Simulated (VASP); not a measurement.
# TmPb3 (P1) in VASP: single point with PBE

Aim: the single point of TmPb3 with PBE.

All numbers are computed with VASP 6.6.1; they aren't measurements. Logs are shortened: lines on timing, memory, paths and dates and some standing lists are left out, and cuts for length are marked.

### Step 1. The cell of the first run

The typed cell holds 4 atoms: a = 4.792 Å, b = 4.794 Å, c = 4.803 Å, α = 90.12°, β = 90.10°, γ = 90.27°.

### Step 2. Single point, PBE

The input, POSCAR:

```
TmPb3
1.0
    4.7924040000     -0.0111560000     -0.0043100000
   -0.0111560000      4.7939990000     -0.0050160000
   -0.0043100000     -0.0050160000      4.8031780000
Tm Pb
1 3
Direct
    0.9946950000      0.0121360000      0.9841280000
    0.9832170000      0.5361110000      0.5060300000
    0.4899700000      0.0179790000      0.4810690000
    0.5142480000      0.4852250000      0.0158090000
```

The input, INCAR.step1:

```
  PREC = Accurate
  ENCUT = 520
  EDIFF = 1E-7
  ISMEAR = -1
  SIGMA = 0.0244
  LREAL = F
  LASPH = T
  NELM = 100
  ALGO = Normal
  ISIF = 2
  LWAVE = F
  LCHARG = T
  LMAXMIX = 6
  GGA = PE
  NBANDS = 40
```

The input, KPOINTS.step1:

```
Automatic mesh
0
Gamma
  4 4 4
```

The input, INCAR.step2:

```
  PREC = Accurate
  ENCUT = 520
  EDIFF = 1E-7
  ISMEAR = -5
  SIGMA = 0.0244
  LREAL = F
  LASPH = T
  NELM = 100
  ALGO = Normal
  ISIF = 2
  LWAVE = F
  LCHARG = F
  LMAXMIX = 6
  GGA = PE
  LORBIT = 10
  NBANDS = 40
  NEDOS = 2001
  ICHARG = 11
```

The input, KPOINTS.step2:

```
Automatic mesh
0
Gamma
  6 6 6
```

Potentials or basis: VASP PAW PBE potentials, release 64 (Tm, Pb_d).

The run is started by

```console
> cat potpaw_PBE.64/Tm/POTCAR potpaw_PBE.64/Pb_d/POTCAR > POTCAR
> cp INCAR.step1 INCAR
> cp KPOINTS.step1 KPOINTS
> mpirun -np 1 vasp_std > vasp.out
> cp INCAR.step2 INCAR
> cp KPOINTS.step2 KPOINTS
> mpirun -np 1 vasp_std > vasp.out
```

OUTCAR:

```text
PREC = Accurate
   ENCUT = 520
   EDIFF = 1E-7
   ISMEAR = -5
   LREAL = F
   LASPH = T
   NELM = 100
   ISIF = 2
   GGA = PE
   LORBIT = 10
   ICHARG = 11

 ion  position               nearest neighbor table
   1  0.995  0.012  0.984-   2 3.23   4 3.24   3 3.36   4 3.36   3 3.39   2 3.39   3 3.40   2 3.41
                             4 3.41   3 3.42   2 3.55   4 3.56
   2  0.983  0.536  0.506-   1 3.23   4 3.26   3 3.32   4 3.34   3 3.35   1 3.39   1 3.41   3 3.42
                             4 3.48   3 3.48   4 3.54   1 3.55
   3  0.490  0.018  0.481-   4 3.17   2 3.32   2 3.35   1 3.36   1 3.39   4 3.39   1 3.40   4 3.41
                             1 3.42   2 3.42   2 3.48   4 3.63
   4  0.514  0.485  0.016-   3 3.17   1 3.24   2 3.26   2 3.34   1 3.36   3 3.39   3 3.41   1 3.41
                             2 3.48   2 3.54   1 3.56   3 3.63

  LATTYP: Found a triclinic cell.
 ALAT       =     6.7790294119
 B/A-ratio  =     0.7069476516
 C/A-ratio  =     1.5850500395
 COS(alpha) =     0.0004723232
 COS(beta)  =     0.6344409597
 COS(gamma) =     0.7056763802

  Lattice vectors:

 A1 = (  -4.7880940000,   0.0161720000,  -4.7988680000)
 A2 = (  -4.7924040000,   0.0111560000,   0.0043100000)
 A3 = (  -0.0025360000,   4.8040310000,  -9.6113720000)

Analysis of symmetry for initial positions (statically):
=====================================================================
 Subroutine PRICEL returns:
 Original cell was already a primitive cell.

 Routine SETGRP: Setting up the symmetry group for a
 triclinic supercell.

 Subroutine GETGRP returns: Found  1 space group operations
 (whereof  1 operations were pure point group operations)
 out of a pool of  2 trial point group operations.

The static configuration has the point symmetry C_1 .

Analysis of symmetry for dynamics (positions and initial velocities):
=====================================================================
 Subroutine PRICEL returns:
 Original cell was already a primitive cell.

 Routine SETGRP: Setting up the symmetry group for a
 triclinic supercell.

 Subroutine GETGRP returns: Found  1 space group operations
 (whereof  1 operations were pure point group operations)
 out of a pool of  2 trial point group operations.

The dynamic configuration has the point symmetry C_1 .

 Subroutine INISYM returns: Found  1 space group operations
 (whereof  1 operations are pure point group operations),
 and found     1 'primitive' translations

----------------------------------------------------------------------------------------

                                     Primitive cell

  volume of cell :     110.3511

  direct lattice vectors                    reciprocal lattice vectors
     4.792404000 -0.011156000 -0.004310000     0.208664843  0.000485775  0.000187747
    -0.011156000  4.793999000 -0.005016000     0.000485775  0.208595478  0.000218274
    -0.004310000 -0.005016000  4.803178000     0.000187747  0.000218274  0.208195887

  length of vectors
     4.792418923  4.794014605  4.803182553     0.208665493  0.208596158  0.208196086

  position of ions in fractional coordinates (direct lattice)
     0.994695000  0.012136000  0.984128000
     0.983217000  0.536111000  0.506030000
     0.489970000  0.017979000  0.481069000
     0.514248000  0.485225000  0.015809000

  ion indices of the primitive-cell ions
   primitive index   ion index
                 1           1
                 2           2
                 3           3
                 4           4

----------------------------------------------------------------------------------------

 KPOINTS: Automatic mesh

Automatic generation of k-mesh.
 Grid dimensions read from file:
 generate k-points for:    6    6    6

 Generating k-lattice:

  Cartesian coordinates                     Fractional coordinates (reciprocal lattice)
     0.034777474  0.000080963  0.000031291     0.166666667  0.000000000  0.000000000
     0.000080963  0.034765913  0.000036379     0.000000000  0.166666667  0.000000000
     0.000031291  0.000036379  0.034699314    -0.000000000  0.000000000  0.166666667

  Length of vectors
     0.034777582  0.034766026  0.034699348

  Shift w.r.t. Gamma in fractional coordinates (k-lattice)
     0.000000000  0.000000000  0.000000000

 TETIRR: Found    648 inequivalent tetrahedra from     1296

 Subroutine IBZKPT returns following result:
 ===========================================

 Found    112 irreducible k-points:

 Following reciprocal coordinates:
            Coordinates               Weight
  0.000000  0.000000  0.000000      1.000000
  0.166667  0.000000 -0.000000      2.000000
  0.333333  0.000000 -0.000000      2.000000
  0.500000  0.000000 -0.000000      1.000000
 -0.000000  0.166667 -0.000000      2.000000
  0.166667  0.166667  0.000000      2.000000
[... 16 lines left out ...]
  0.333333  0.000000  0.166667      2.000000
  0.500000  0.000000  0.166667      2.000000
 [... further k-points ...]
   k-points           NKPTS =    112   k-points in BZ     NKDIM =    112   number of bands    NBANDS=     40
   number of dos      NEDOS =   2001   number of ions     NIONS =      4
   total plane-waves  NPLWV =  46656
   dimension x,y,z NGX =    36 NGY =   36 NGZ =   36
   dimension x,y,z NGXF=    72 NGYF=   72 NGZF=   72
   ions per type =               1   3
   NGX,Y,Z   is equivalent  to a cutoff of  12.49, 12.48, 12.46 a.u.
   NGXF,Y,Z  is equivalent  to a cutoff of  24.98, 24.97, 24.92 a.u.
 SYSTEM =  unknown system
   PREC   = accura    normal or accurate (medium, high low for compatibility)
   ISTART =      0    job   : 0-new  1-cont  2-samecut
   ICHARG =     11    charge: 1-file 2-atom 10-const
   ISPIN  =      1    spin polarized calculation?
   LNONCOLLINEAR =      F non collinear calculations
   LSORBIT =      F    spin-orbit coupling
   LASPH  =      T    aspherical Exc in radial PAW
   ENCUT  =  520.0 eV  38.22 Ry    6.18 a.u.   8.91  8.91  8.93*2*pi/ulx,y,z
   NELM   =    100;   NELMIN=  2; NELMDL=  0     # of ELM steps
   EDIFF  = 0.1E-06   stopping-criterion for ELM
   LREAL  =      F    real-space projection
   EDIFFG = 0.1E-05   stopping-criterion for IOM
   NSW    =      0    number of steps for IOM
   IBRION =     -1    ionic relax: 0-MD 1-quasi-New 2-CG
   NFREE  =      0    steps in history (QN), initial steepest desc. (CG)
   ISIF   =      2    stress and relaxation
   ISYM   =      2    0-nonsym 1-usesym 2-fastsym
   POTIM  = 0.5000    time-step for ionic-motion
   TEBEG  =    0.0;   TEEND  =   0.0 temperature during run
   PSTRESS=    0.0 pullay stress
   NELECT =      65.0000    total number of electrons
   NUPDOWN=      -1.0000    fix difference up-down
   EMIN   =  10.00;   EMAX   =-10.00  energy-range for DOS
   EFERMI =   0.00;   METHOD = LEGACY
   ISMEAR =    -5;   SIGMA  =   0.02  broadening in eV -4-tet -1-fermi 0-gaus
   EFERMI_NEDOS =   21; number of points for ismear=-14 and -15
   IALGO  =     38    algorithm
   IMIX   =      4    mixing-type and parameters
     AMIX     =   0.40;   BMIX     =  1.00
     AMIX_MAG =   1.60;   BMIX_MAG =  1.00
  volume/ion in A,a.u.               =      27.59       186.17
  Fermi-wavevector in a.u.,A,eV,Ry     =   1.372315  2.593298 25.623133  1.883247
  Thomas-Fermi vector in A             =   2.497933
   LORBIT       =     10    0 simple, 1 ext, 2 COOP (PROOUT), +10 PAW based schemes
   GGA     = PE    functional components
   LHFCALC =     F    Hartree Fock is set to
   AEXX    =    0.0000 exact exchange contribution
   IVDW    =     0    specifies the selected vdW correction
   LEPSILON=     F    determine dielectric tensor
   LRPA    =     F    only Hartree local field effects (RPA)
 non-spin polarized calculation
 Fermi weights with tetrahedron method with Bloechl corrections
  energy-cutoff  :      520.00
  volume of cell :      110.35
 maximum number of plane-waves:      3016

 number of electron      65.0000005 magnetization

 Free energy of the ion-electron system (eV)
  ---------------------------------------------------
  ext. energy  EPLUGINS =         0.00000000
  ---------------------------------------------------
  free energy    TOTEN  =       -15.53407042 eV

  energy without entropy =      -15.53407042  energy(sigma->0) =      -15.53407042

 E-fermi :   6.8640     XC(G=0): -10.6378

 val. band max:        6.8751072615   @ k =  -0.1667  -0.1667   0.1667
 cond. band min:       6.8788054564   @ k =  -0.0000   0.0000   0.3333
 fundamental gap:      0.0036981950
 Fermi energy:         6.8640037553

 k-point     1 :       0.0000    0.0000    0.0000
  band No.  band energies     occupation
      1     -42.9475      2.00000
      2     -16.3892      2.00000
      3     -16.3816      2.00000
      4     -16.3773      2.00000
      5     -10.2765      2.00000
      6     -10.2646      2.00000
[... 32 lines left out ...]
     39       9.8232      0.00000
     40       9.8724      0.00000

 k-point     2 :       0.1667    0.0000   -0.0000
  band No.  band energies     occupation
      1     -42.9475      2.00000
      2     -16.3913      2.00000
      3     -16.3866      2.00000
      4     -16.3782      2.00000
      5     -10.2730      2.00000
      6     -10.2372      2.00000
[... 32 lines left out ...]
     39      10.8536      0.00000
     40      11.0361      0.00000

 k-point     3 :       0.3333    0.0000   -0.0000
  band No.  band energies     occupation
      1     -42.9474      2.00000
      2     -16.4019      2.00000
      3     -16.3902      2.00000
      4     -16.3798      2.00000
      5     -10.2622      2.00000
      6     -10.1745      2.00000
[... 32 lines left out ...]
     39      10.4700      0.00000
     40      10.6732      0.00000

 k-point     4 :       0.5000    0.0000   -0.0000
  band No.  band energies     occupation
      1     -42.9473      2.00000
      2     -16.4082      2.00000
      3     -16.3911      2.00000
      4     -16.3806      2.00000
      5     -10.2561      2.00000
      6     -10.1303      2.00000
[... 32 lines left out ...]
     39      10.3208      0.00000
     40      10.4889      0.00000
[... 772 lines left out ...]
     39      10.2855      0.00000
     40      10.8340      0.00000

 k-point    23 :       0.3333    0.0000    0.1667
  band No.  band energies     occupation
      1     -42.9473      2.00000
      2     -16.4010      2.00000
      3     -16.3930      2.00000
      4     -16.3824      2.00000
      5     -10.2351      2.00000
      6     -10.1719      2.00000
[... 32 lines left out ...]
     39      10.4352      0.00000
     40      10.9051      0.00000

 k-point    24 :       0.5000    0.0000    0.1667
  band No.  band energies     occupation
      1     -42.9473      2.00000
      2     -16.4067      2.00000
      3     -16.3932      2.00000
      4     -16.3832      2.00000
      5     -10.2304      2.00000
      6     -10.1281      2.00000
[... 32 lines left out ...]
     39      10.4980      0.00000
     40      10.7617      0.00000

 [... further k-points ...]

------------------------ aborting loop because EDIFF is reached ----------------------------------------

  FORCE on cell =-STRESS in cart. coord.  units (eV):
  Direction    XX          YY          ZZ          XY          YZ          ZX
  --------------------------------------------------------------------------------------
  -------------------------------------------------------------------------------------
  Total        6.2054888      6.1539989      6.0767877     -0.0695810     -0.2355299      0.1470651
  in kB       90.0968718     89.3492954     88.2282740     -1.0102400     -3.4196344      2.1352238
  external PRESSURE =      89.2248137 kB  Pullay stress =       0.0000000 kB

 VOLUME and BASIS-vectors are now :
 -----------------------------------------------------------------------------
  energy-cutoff  :      520.00
  volume of cell :      110.35
      direct lattice vectors                 reciprocal lattice vectors
     4.792404000 -0.011156000 -0.004310000     0.208664843  0.000485775  0.000187747
    -0.011156000  4.793999000 -0.005016000     0.000485775  0.208595478  0.000218274
    -0.004310000 -0.005016000  4.803178000     0.000187747  0.000218274  0.208195887

 POSITION                                       TOTAL-FORCE (eV/Angst)
 -----------------------------------------------------------------------------------
      4.76260      0.04215      4.72259         0.167717     -0.030489      0.132004
      4.70381      2.55661      2.42363         0.258799     -0.339744     -0.128308
      2.34586      0.07831      2.30846        -0.020881     -0.139577      0.308658
      2.45900      2.32035      0.07128        -0.405636      0.509809     -0.312354
 -----------------------------------------------------------------------------------
    total drift:                               -0.005437      0.001817     -0.003361

  FREE ENERGIE OF THE ION-ELECTRON SYSTEM (eV)
  ---------------------------------------------------
  free  energy   TOTEN  =       -15.5340704230 eV

  energy  without entropy=      -15.5340704230  energy(sigma->0) =      -15.53407042

 total charge

# of ion       s       p       d       f       tot
--------------------------------------------------
    1        2.115   5.955   0.368  12.619  21.057
    2        1.351   0.899   9.807   0.000  12.056
    3        1.348   0.903   9.807   0.000  12.058
    4        1.349   0.908   9.807   0.000  12.064
--------------------------------------------------
tot          6.163   8.665  29.789  12.619  57.236
```

It took 8.7 min on 1 thread of AMD EPYC 9R45 (Zen 5), shared host; peak memory 0.51 GiB.

What came out:

| Item | Value |
| --- | --- |
| Valence electrons inside the program's atomic spheres | Tm 21.06; Pb 12.06 |

Caveat: spin-orbit coupling is left out, which moves the levels of the heavy elements; semilocal functionals describe open f shells poorly, which spoils levels, moments and volumes; tetrahedron occupations give inexact forces and stress in metals. Spin polarisation is off, so any magnetic state and its effect on volume and gap are missing.
